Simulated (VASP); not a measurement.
```
CELL_PARAMETERS angstrom
      3.28665     0.00000     0.00000
     -1.64333     2.84632     0.00000
      0.00000     0.00000    32.33171
ATOMIC_POSITIONS crystal
  Mo 0.66667 0.33333 0.29965
  Mo 0.66667 0.33333 0.70035
  Mo 0.33333 0.66667 0.50000
  Se 0.33333 0.66667 0.35142
  Se 0.33333 0.66667 0.24789
  Se 0.66667 0.33333 0.55177
  Se 0.33333 0.66667 0.75211
  Se 0.33333 0.66667 0.64858
  Se 0.66667 0.33333 0.44823
```

Level of theory: PBE GGA with D3 dispersion (Becke-Johnson damping), VASP's PBE PAW potentials (set 64) (plane waves; VASP). Run with PREC = Normal, 400 eV cut-off, 12×12×1 Γ-centred mesh, Gaussian smearing of 0.050 eV, potentials Mo Se.

Question: Estimate the energy per atom (σ→0).

Answer: 
```
Property                            Value
---------------------  ------------------
energy per atom (σ→0)  -682.4 kJ/mol-atom
```

Total energies compare only between runs with the same potentials, cut-off and functional.

The cell is a sheet with vacuum, built from MoSe2 (2H layered).
